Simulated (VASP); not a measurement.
VASP runs on TlAs (space group P4_2/mmc) share one base input (PBE GGA, plane waves, VASP's PBE PAW potentials (set 64)) and change the settings named in each case.

**INCAR**
```
SYSTEM = TlAs
PREC = Accurate
ENCUT = 300
EDIFF = 1E-6
NELM = 100
ALGO = Normal
LREAL = .FALSE.
LASPH = .TRUE.
ISMEAR = -1
SIGMA = 0.05
GGA = PE
LMAXMIX = 4
LWAVE = .FALSE.
LCHARG = .FALSE.
ISIF = 2
```

**KPOINTS**
```
K-points
0
Gamma
 4 4 3
```

POSCAR:
```
TlAs
1
    4.3597690000     0.0000000000     0.0000000000
    0.0000000000     4.3597690000     0.0000000000
    0.0000000000     0.0000000000     7.6767120000
Tl As
2 2
Direct
  0.0000000000   0.5000000000   0.0000000000
  0.5000000000   0.0000000000   0.5000000000
  0.0000000000   0.0000000000   0.2500000000
  0.0000000000   0.0000000000   0.7500000000
```

POTCAR, in this order: Tl_d As (PBE.64 set). Program: vasp_std.

```tsv
change	E(σ→0) (eV/atom)	pressure (GPa)	−TS (eV)
base run	-3.0044	-1.88	-0.0231
GGA = PS	-3.3272	?	-0.0242
GGA_COMPAT = .FALSE., LNONCOLLINEAR = .TRUE., LSORBIT = .TRUE., MAGMOM = 0.0 0.0 0.0 0.0 0.0 0.0 0.0 0.0 0.0 0.0 0.0 0.0, program vasp_ncl	-3.1565	?	-0.0223
KPOINTS 3×3×2 Γ-centred mesh	-2.9739	-1.76	-0.0406
```

**Question.** What belongs in the gaps?

**Answer.** 
- GGA = PS, pressure (GPa): -3.76
- GGA_COMPAT = .FALSE., LNONCOLLINEAR = .TRUE., LSORBIT = .TRUE., MAGMOM = 0.0 0.0 0.0 0.0 0.0 0.0 0.0 0.0 0.0 0.0 0.0 0.0, program vasp_ncl, pressure (GPa): -2.10

Energies of different potentials or functionals have different zeros.  Unless said otherwise, spin-orbit coupling is left out, though it shifts the bands of the heavy elements here. At 300 eV the pressure can carry a Pulay error. The 4×4×3 mesh is coarse for this metal: between the two meshes −TS moves far more than with the functional or spin-orbit coupling, and the pressure moves by an amount comparable to the spin-orbit shift, so such small changes hold for this mesh only.

Left out are runs that ran out of time, are held back, or changed the cell or the kind of run, fixed moments of cells without a moment, rows past the twelfth, gaps on odd meshes, pressures of charged cells and columns that move by less than the noise.

The structure was generated: TlAs was put into an ordered model structure, which need not be its known phase. The cell was not relaxed at this level.
